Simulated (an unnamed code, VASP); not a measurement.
# GeCl2 (CdI2 type (invented)): VASP beside the unnamed code, part 2 of 2

One calculation is typed for both programs; each brings its own data sets. How far apart do they land? The cell is generated by rule, not measured, and may not be a known phase. The cell is taken from a series of runs on this material, whose earlier steps may have relaxed, scaled, displaced or heated it; both programs get it as it stands.

VASP 6.6.1 and the unnamed code.

So far: Set-up; VASP: zone-centre phonons, PBEsol.

**2. VASP: zone-centre phonons, PBEsol (continued)**

Level of this step: PBEsol; plane waves and PAW (Ge_d, Cl); invented cell (VASP).

Numbers of over 12 decimals in the logs are rounded to 6 here.

Parts of OUTCAR (step 2):

```text
ion  position               nearest neighbor table
   1  0.000  0.000  0.000-   2 2.66   3 2.66   2 2.66   3 2.66   3 2.66   2 2.66
   2  0.333  0.667  0.235-   1 2.66   1 2.66   1 2.66
   3  0.667  0.333  0.765-   1 2.66   1 2.66   1 2.66

  LATTYP: Found a hexagonal cell.
 ALAT       =     3.8513536758
 C/A-ratio  =     1.6193352527

 Subroutine GETGRP returns: Found 12 space group operations
 (whereof 12 operations were pure point group operations)

The static configuration has the point symmetry D_3d.

 Found     43 irreducible k-points:

   k-points           NKPTS =     43   k-points in BZ     NKDIM =     43   number of bands    NBANDS=     20

   dimension x,y,z NGX =    28 NGY =   28 NGZ =   48
   dimension x,y,z NGXF=    56 NGYF=   56 NGZF=   96

   ENCUT  =  500.0 eV  36.75 Ry    6.06 a.u.   7.02  7.02 11.37*2*pi/ulx,y,z

   NELECT =      28.0000    total number of electrons

 k-points in reciprocal lattice and weights: Automatic mesh
   0.00000000  0.00000000  0.00000000       0.003
   0.11111111 -0.00000000  0.00000000       0.019
   0.22222222 -0.00000000  0.00000000       0.019
   0.33333333 -0.00000000  0.00000000       0.019
   0.44444444 -0.00000000  0.00000000       0.019
   0.11111111  0.11111111  0.00000000       0.019
   0.22222222  0.11111111  0.00000000       0.037
   0.33333333  0.11111111  0.00000000       0.037
   0.44444444  0.11111111  0.00000000       0.019
[...]
0.33333333  0.22222222  0.50000000       0.037
   0.33333333  0.33333333  0.50000000       0.006

 average (electrostatic) potential at core
       1 -77.2298       2 -93.7826       3 -93.7826

  Total       -0.0156040     -0.0156040     -0.0075496      0.0000000      0.0000000      0.0000000
  in kB       -0.3120613     -0.3120613     -0.1509827      0.0000000      0.0000000      0.0000000
  external PRESSURE =      -0.2583684 kB  Pullay stress =       0.0000000 kB

  energy-cutoff  :      500.00
  volume of cell :       80.11
      direct lattice vectors                 reciprocal lattice vectors
     3.851353676  0.000000000  0.000000000     0.259648966  0.149908400  0.000000000
    -1.925676838  3.335370122  0.000000000     0.000000000  0.299816801  0.000000000
     0.000000000  0.000000000  6.236632778     0.000000000  0.000000000  0.160342934

 POSITION                                       TOTAL-FORCE (eV/Angst)
 -----------------------------------------------------------------------------------
      0.00000      0.00000      0.00000         0.000000      0.000000      0.000000
     -0.00000      2.22358      1.46739         0.000000     -0.000000      0.006247
      1.92568      1.11179      4.76924        -0.000000      0.000000     -0.006247
 -----------------------------------------------------------------------------------
    total drift:                               -0.000000     -0.000000      0.000000

 MACROSCOPIC STATIC DIELECTRIC TENSOR (including local field effects in DFT)
 ------------------------------------------------------
           5.217999     0.000000     0.000000
           0.000000     5.217999     0.000000
           0.000000     0.000000     3.136632
 ------------------------------------------------------

 PIEZOELECTRIC TENSOR (including local field effects)  for field in x, y, z        (C/m^2)
          XX          YY          ZZ          XY          YZ          ZX
  --------------------------------------------------------------------------------
  x     0.00000     0.00000     0.00000     0.00000     0.00000     0.00000
  y     0.00000     0.00000     0.00000     0.00000     0.00000     0.00000
  z     0.00000     0.00000     0.00000     0.00000     0.00000     0.00000

 BORN EFFECTIVE CHARGES (including local field effects) (in |e|, cummulative output)
 ---------------------------------------------------------------------------------
 ion    1
    1     4.25541     0.00000     0.00000
    2     0.00000     4.25541     0.00000
    3     0.00000     0.00000     1.36849
 ion    2
    1    -2.12770     0.00000     0.00000
    2     0.00000    -2.12770    -0.00000
    3     0.00000     0.00000    -0.68424
 ion    3
    1    -2.12770     0.00000     0.00000
    2     0.00000    -2.12770    -0.00000
    3     0.00000     0.00000    -0.68424

 Eigenvectors and eigenvalues of the dynamical matrix
 ----------------------------------------------------

   1 f  =    7.163387 THz    45.008889 2PiTHz  238.944876 cm-1    29.625376 meV
             X         Y         Z           dx          dy          dz
      0.000000  0.000000  0.000000    -0.000000    0.000000   -0.703454
     -0.000000  2.223580  1.467394    -0.000000    0.000000    0.502570
      1.925677  1.111790  4.769239     0.000000   -0.000000    0.502570

   2 f  =    5.929975 THz    37.259132 2PiTHz  197.802676 cm-1    24.524395 meV
             X         Y         Z           dx          dy          dz
      0.000000  0.000000  0.000000    -0.000000    0.000000    0.000000
     -0.000000  2.223580  1.467394    -0.000000   -0.000000    0.707107
      1.925677  1.111790  4.769239     0.000000   -0.000000   -0.707107

   3 f  =    4.763001 THz    29.926819 2PiTHz  158.876616 cm-1    19.698181 meV
             X         Y         Z           dx          dy          dz
      0.000000  0.000000  0.000000    -0.000000   -0.000000    0.000000
     -0.000000  2.223580  1.467394    -0.707107   -0.000022   -0.000000
      1.925677  1.111790  4.769239     0.707107    0.000022    0.000000

   4 f  =    4.763001 THz    29.926819 2PiTHz  158.876616 cm-1    19.698181 meV
             X         Y         Z           dx          dy          dz
      0.000000  0.000000  0.000000    -0.000000   -0.000000   -0.000000
     -0.000000  2.223580  1.467394    -0.000022    0.707107    0.000000
      1.925677  1.111790  4.769239     0.000022   -0.707107   -0.000000

   5 f  =    1.395372 THz     8.767384 2PiTHz   46.544615 cm-1     5.770794 meV
             X         Y         Z           dx          dy          dz
      0.000000  0.000000  0.000000    -0.616853   -0.000342    0.000000
     -0.000000  2.223580  1.467394     0.556548    0.000309    0.000000
      1.925677  1.111790  4.769239     0.556548    0.000309    0.000000

   6 f  =    1.395372 THz     8.767384 2PiTHz   46.544615 cm-1     5.770794 meV
             X         Y         Z           dx          dy          dz
      0.000000  0.000000  0.000000     0.000342   -0.616853    0.000000
     -0.000000  2.223580  1.467394    -0.000309    0.556548    0.000000
      1.925677  1.111790  4.769239    -0.000309    0.556548    0.000000

   7 f/i=    0.005613 THz     0.035266 2PiTHz    0.187221 cm-1     0.023212 meV
             X         Y         Z           dx          dy          dz
      0.000000  0.000000  0.000000     0.000000    0.000000    0.710741
     -0.000000  2.223580  1.467394     0.000000    0.000000    0.497417
      1.925677  1.111790  4.769239     0.000000    0.000000    0.497417

   8 f/i=    0.160787 THz     1.010254 2PiTHz    5.363276 cm-1     0.664961 meV
             X         Y         Z           dx          dy          dz
      0.000000  0.000000  0.000000    -0.025282    0.786672   -0.000000
     -0.000000  2.223580  1.467394    -0.014011    0.435956   -0.000000
      1.925677  1.111790  4.769239    -0.014011    0.435956   -0.000000

   9 f/i=    0.160787 THz     1.010254 2PiTHz    5.363276 cm-1     0.664961 meV
             X         Y         Z           dx          dy          dz
      0.000000  0.000000  0.000000    -0.786672   -0.025282    0.000000
     -0.000000  2.223580  1.467394    -0.435956   -0.014011    0.000000
      1.925677  1.111790  4.769239    -0.435956   -0.014011    0.000000

 MACROSCOPIC STATIC DIELECTRIC TENSOR IONIC CONTRIBUTION
 ------------------------------------------------------
         153.420597     0.000000    -0.000000
           0.000000   153.420597     0.000000
          -0.000000     0.000000     0.561292
 ------------------------------------------------------

 ELASTIC MODULI CONTR FROM IONIC RELAXATION (kBar)
 Direction    XX          YY          ZZ          XY          YZ          ZX
 --------------------------------------------------------------------------------
 XX        -290.2174   -157.6601   -299.4945     -0.0000    140.9728      0.0000
 YY        -157.6601   -290.2174   -299.4945      0.0000   -140.9728     -0.0000
 ZZ        -299.4945   -299.4945   -400.5424      0.0000     -0.0000     -0.0000
 XY          -0.0000      0.0000      0.0000    -66.2786      0.0000    128.5055
 YZ         140.9728   -140.9728     -0.0000      0.0000   -299.8450     -0.0000
 ZX           0.0000     -0.0000     -0.0000    128.5055     -0.0000   -249.1552
 --------------------------------------------------------------------------------

 PIEZOELECTRIC TENSOR IONIC CONTR  for field in x, y, z        (C/m^2)
          XX          YY          ZZ          XY          YZ          ZX
  --------------------------------------------------------------------------------
  x    -0.00000    -0.00000    -0.00000     0.00000     0.00000    -0.00000
  y     0.00000    -0.00000    -0.00000    -0.00000    -0.00000     0.00000
  z     0.00000     0.00000     0.00000    -0.00000     0.00000     0.00000
```

**3. The unnamed code: zone-centre phonons, PBEsol**

The unnamed code runs on its default PAW (the set named soft_2) files.

The same cell, functional and mesh now go to the unnamed code, which takes its cutoff from its data sets.

Input file input.yaml:

```yaml
crystal:
  lattice:
    - [3.8513536758, 0.0, 0.0]
    - [-1.9256768379, 3.3353701222, 0.0]
    - [0.0, 0.0, 6.236632778]
  atoms:
    - { symbol: Ge, position: [0.0, 0.0, 0.0] }
    - { symbol: Cl, position: [0.3333333333, 0.6666666667, 0.235286238] }
    - { symbol: Cl, position: [0.6666666667, 0.3333333333, 0.764713762] }
kpoints:
  mp_grid: { grid: [9, 9, 4] }
hamiltonian:
  xc: pbesol
scf:
  occupations: { method: fixed }
output:
  eigenvalues: true
phonons:
  method: dfpt
  dielectric: true
  rigid_motions: translations
```

Run with:

```
$ dft run input.yaml --threads 4 --pin off --max-ram 9216MiB --backend cpu --events-out ev --progress --plain --runs-dir out
```

The program printed:

```text
Engine: dft, aarch64-unknown-linux-gnu
Pseudopotentials: kind: paw
Pseudopotential: Ge, paw, valence charge 14, recommended cutoff 420 eV (normal), Ge.paw
Pseudopotential: Cl, paw, valence charge 7, recommended cutoff 420 eV (normal), Cl.paw
Functional definition: PBEsol
  exchange = pbesol_x
  correlation = pbesol_c
Crystal: 3 atoms, lattice volume = 80.114 Å³
Basis set: ecut = 420 eV, 1557 PW (Γ), exchange–correlation on 54×54×90 points (8 copies of the dense FFT grid, shifted against one another)
Bands: 18, of which v1, the nominal top of the filled ones, is band 14 counted from 1 (13 counted from 0)
Symmetry: 12 space group operations
k-points: 95 of 324 (irreducible under 2 space group operations, time reversal used)
Non-local potential: Ge, projectors of the file, l = 0: 2, l = 1: 2, l = 2: 3, l = 3: 1
Non-local potential: Cl, projectors of the file, l = 0: 2, l = 1: 2, l = 2: 2
PAW form: soft (Blöchl's): semilocal exchange-correlation on the pseudo side does not see the compensation charge
PAW frozen core: Ge, regenerated for the run's functional, and the local potential with it (the file was generated under x = pbe(κ = 0.804, μ = 0.219515), c = pbe(β = 0.066725))
PAW frozen core: Cl, regenerated for the run's functional, and the local potential with it (the file was generated under x = pbe(κ = 0.804, μ = 0.219515), c = pbe(β = 0.066725))
PAW one-centre angular grid: Ge, 590 points (default); XC on 64 Gauss nodes
PAW one-centre angular grid: Cl, 110 points (default); XC on 64 Gauss nodes
Initial density: superposition of atomic densities (neutral atoms: chi_scale 0, normalization atom), corrected by the library's trained network
Initial wavefunctions: pseudopotential atomic-orbital guess
Functional: x = pbesol(κ = 0.804, μ = 0.123457), c = pbesol(β = 0.046)
SCF iter   1: F=—  HF=-6377.374224 eV  |F-HF|=—  |Δ(HF+E_count)|=         —  Δρ=3.34e-3  dr2=1.47e-2  ethr=1.77e-3  ⟨swp⟩=4.3  Hψ=7227  notcnv=0  defer=92
preconditioner: auto → Resta (q_TF=auto, 2.290 Å⁻¹)  ε∞=3.8  [insulator: Δε(μ)=2.286 eV  Ē_g=10.537 eV  n_scr=22 (ndim 8)  ℏωp=17.6 eV  f_vac=0.143  ε∞_Penn≈3.8]
SCF iter   2: F=—  HF=-6377.369067 eV  |F-HF|=—  |Δ(HF+E_count)|=   5.16e-3  Δρ=1.22e-3  dr2=1.49e-3  ethr=5.25e-5  ⟨swp⟩=2.4  Hψ=3291  notcnv=0  defer=187
SCF iter   3: F=—  HF=-6377.369049 eV  |F-HF|=—  |Δ(HF+E_count)|=   1.82e-5  Δρ=3.78e-4  dr2=8.58e-5  ethr=5.33e-6  ⟨swp⟩=2.6  Hψ=3081  notcnv=0  defer=187
SCF iter   4: F=—  HF=-6377.369116 eV  |F-HF|=—  |Δ(HF+E_count)|=   6.73e-5  Δρ=1.56e-4  dr2=1.92e-5  ethr=3.07e-7  ⟨swp⟩=2.0  Hψ=3028  notcnv=0  defer=115
SCF iter   5: F=—  HF=-6377.369144 eV  |F-HF|=—  |Δ(HF+E_count)|=   2.77e-5  Δρ=4.08e-5  dr2=2.55e-6  ethr=6.87e-8  ⟨swp⟩=2.0  Hψ=3036  notcnv=0  defer=32
SCF iter   6: F=—  HF=-6377.369146 eV  |F-HF|=—  |Δ(HF+E_count)|=   2.03e-6  Δρ=1.94e-5  dr2=4.94e-7  ethr=9.11e-9  ⟨swp⟩=2.8  Hψ=3001  notcnv=0  defer=7
SCF iter   7: F=—  HF=-6377.369146 eV  |F-HF|=—  |Δ(HF+E_count)|=   1.18e-7  Δρ=4.53e-6  dr2=2.84e-8  ethr=1.76e-9  ⟨swp⟩=2.1  Hψ=2362  notcnv=0  defer=21
SCF iter   8: F=—  HF=-6377.369146 eV  |F-HF|=—  |Δ(HF+E_count)|=   5.89e-8  Δρ=1.36e-6  dr2=2.62e-9  ethr=1.01e-10  ⟨swp⟩=2.9  Hψ=3000  notcnv=0  defer=27
SCF iter   9: F=-6377.369146 eV  HF=-6377.369146 eV  |F-HF|=9.00e-11  |Δ(HF+E_count)|=   4.46e-9  Δρ=2.52e-7  dr2=8.50e-11  ethr=1.00e-12  ⟨swp⟩=7.5  Hψ=11513  notcnv=0
SCF 1 converged in 9 iterations: F = -6377.369146 eV  dr2 = 8.50e-11
  greatest PAW one-centre occupation: 0.999 electrons in one spin orbital (limit 2), on the Ge atom at site 0 (counted from 0), in its partial waves of l = 2
NSCF: frozen V_eff on 4 k-points
DFPT response loops at Γ: preconditioner auto → Resta (q_TF=auto, 2.290 Å⁻¹)  ε∞=5.1 (no band partly filled); β = 1.00, the filter's whole step (`scf.mixing.beta` (0.50) is not read by the response loops at its default; to damp them type it under 1.00, their step now; it binds the ground state too); Broyden in place of MSR1
SCF converged after 9 iterations
Free energy (F): -6377.369146 eV
Harris-Foulkes:  -6377.369146 eV  (|F-HF|=9.00e-11)
Internal energy: -6377.369146 eV  (E = F + TS)
E sigma→0 (E₀):  -6377.369146 eV
Fermi energy:    2.867958 eV
--- Per-component energies (eV) ---
  E_band       = -259.144766
  E_kinetic    = 428.597309
  E_local      = -3601.097270  (includes V_loc(G=0)·N_el)
  E_nonlocal   = 470.898634
  E_hartree    = 1519.905847
  E_xc         = -285.507896
  E_vxc        = -305.227255  (∫ρ·V_xc dr)
  E_paw        = -3254.090217  (= ΣΔE_a)
  E_vpaw       = -292.128271  (= ΣTr[D̂ρ^β])
  E_aug_tail   = 0.000514  (compensation charges beyond the density's cutoff)
  E_ewald      = -1657.150867
  E_core_change = 1.074800  (= ΣΔE_core)
  E_smearing   = -0.000000  (= −TS)
  E_closure    = 0.000000  (closes the sum)
  Σ components = -6377.369146   (vs F -6377.369146, Δ=0.00e0)
--- Band table (eV; the first three rows and the last of 95) ---
  k-point 0: bands = [... 10 lower, 0.8591, 0.8591, 1.2133, 1.7865, 5.3495, 6.8077, 6.8077, 10.4479]
  k-point 1: bands = [... 10 lower, 0.7918, 0.8897, 0.8897, 2.2207, 5.2807, 6.7702, 6.7702, 10.7676]
  k-point 2: bands = [... 10 lower, 0.7771, 0.9094, 0.9094, 2.4846, 5.2083, 6.7335, 6.7335, 11.3658]
  k-point 94: bands = [... 10 lower, -0.0901, 0.7706, 0.9591, 2.7115, 6.8466, 7.2356, 7.6224, 10.6683]
--- Phonons (Γ-DFPT): 4 representative perturbations + reference, on 95 of 324 k-points (Σ response iterations 13) ---
  k mesh reduced under 2 symmetry operations, with k and −k counted as one. Each operation leaves every solved perturbation unchanged. A smaller set is not considered because the run solves the response to a homogeneous field
  ASR residual: 2.142e-4 → 0.000e0 eV/Å²; symmetrization residual: 1.194e-5 eV/Å²
  ASR residual per site (eV/Å²): 1.19e-4 2.14e-4 2.14e-4
  Γ frequencies (cm⁻¹): 0.00 0.00 0.00 51.87 51.87 159.32 159.32 197.58 238.16
  ε∞ (high-frequency dielectric tensor):
        5.212215     0.000000     0.000000
        0.000000     5.212215    -0.000000
        0.000000     0.000000     3.132897
  ε⁰ (static dielectric tensor: ions relaxed, cell fixed):
      120.018264    -0.000000     0.000000
       -0.000000   120.018264     0.000000
        0.000000     0.000000     3.697879
  ε⁰ − ε∞ (ionic part):
      114.806049    -0.000000     0.000000
       -0.000000   114.806049     0.000000
        0.000000     0.000000     0.564982
  softest optical mode at Γ: 51.87 cm⁻¹; the repairs (sum rule, projections) moved no ω² at Γ by more than (1.57 cm⁻¹)²
  Born effective charges Z* (e; rows j = field, columns β = displacement):
    site 0:
         4.24741    0.00000    0.00000
         0.00000    4.24741    0.00000
         0.00000    0.00000    1.36815
    site 1:
        -2.12370   -0.00000   -0.00000
        -0.00000   -2.12370   -0.00000
        -0.00000   -0.00000   -0.68407
    site 2:
        -2.12370   -0.00000   -0.00000
        -0.00000   -2.12370   -0.00000
        -0.00000   -0.00000   -0.68407
  Z* charge neutrality: 1.295e-5 e pre-enforcement
  k-mesh period / interband length: 24.9 Å / 1.23 Å = 20.30 at k = (0.1111, 0.4444, -0.5000), direct gap 4.253 eV — 14 or more, which is no proof of convergence
  optical modes at Γ without the LO–TO term, one row a degenerate level:
      ω (cm⁻¹)  modes    IR ((D/Å)²/amu)
         51.87      2            23.2017
        159.32      2             0.0000
        197.58      1             0.0000
        238.16      1             1.2037
  optical modes at Γ + LO–TO along q̂ = [1.0000, 0.0000, 0.0000]:
      ω (cm⁻¹)  modes    IR ((D/Å)²/amu)
         51.87      1            11.6009
        159.32      2             0.0000
[...]
optical modes at Γ + LO–TO along q̂ = [0.0000, 1.0000, 0.0000]:
      ω (cm⁻¹)  modes    IR ((D/Å)²/amu)
[...]
159.32      2             0.0000
        197.58      1             0.0000
        238.16      1             1.2037
        248.89      1            11.6009
  optical modes at Γ + LO–TO along q̂ = [0.0000, 0.0000, 1.0000]:
      ω (cm⁻¹)  modes    IR ((D/Å)²/amu)
         51.87      2            23.2017
        159.32      2             0.0000
        197.58      1             0.0000
        258.74      1             1.2037
```

It took 37 s on 4 threads of Arm Neoverse V1, shared host; peak memory 0.8 GiB.

**4. Comparison**

Known differences besides the potentials themselves: fixed occupations in the unnamed code, narrow Gaussian smearing in VASP; the cutoff is 420 eV in the unnamed code and 500 eV in VASP; the unnamed code makes its cores anew for this functional, VASP keeps those of its PBE data sets. Total energies have different zeros and are not compared.

Both answers:

```
                                     quantity  unnamed  VASP  difference
                                        ε∞ xx    5.21   5.22     -0.11 %
                                        ε∞ yy    5.21   5.22     -0.11 %
                                        ε∞ zz    3.13   3.14     -0.12 %
Born charge of Ge1 (mean of the diagonal) (e)    3.29   3.29       -0.01
Born charge of Cl2 (mean of the diagonal) (e)   -1.64  -1.65        0.00
                   optical mode 1 to 2 (cm⁻¹)    51.9   46.5        +5.3
                   optical mode 3 to 4 (cm⁻¹)   159.3  158.9     +0.28 %
                        optical mode 5 (cm⁻¹)   197.6  197.8     -0.11 %
                        optical mode 6 (cm⁻¹)   238.2  238.9     -0.33 %
```

Modes are paired by rising frequency, not by their patterns, so a pair may set unlike modes beside each other; they are those without the splitting of longitudinal modes.

**5. What came out**

```yaml
r_m_s_difference_of_the_optical_zone_centre_modes_each_program_s_sorted_by_frequency_zone_centre_phonons_pbesol: 3.1 cm⁻¹
```

What this shows: The r.m.s. difference of the optical zone-centre modes, each program's sorted by frequency is 3.1 cm⁻¹ (zone-centre phonons, PBEsol). How closely two codes agree says nothing of how well the functional describes the real material.

[Lines on the potential files, build, host, timing and source positions are cut from VASP's logs without a mark.]

[Logs are printed without paths, hosts, clocks, repeated set-up lines and the standing remarks that a program may print on its own settings, such as how far it seeks lower states.]

[Hosts, paths, dates, database ids (printed as entryN), source tags and the programs' standing remarks are cut or masked in the printed files.]

[VASP runs that did not converge can be left out without a line of their own.]
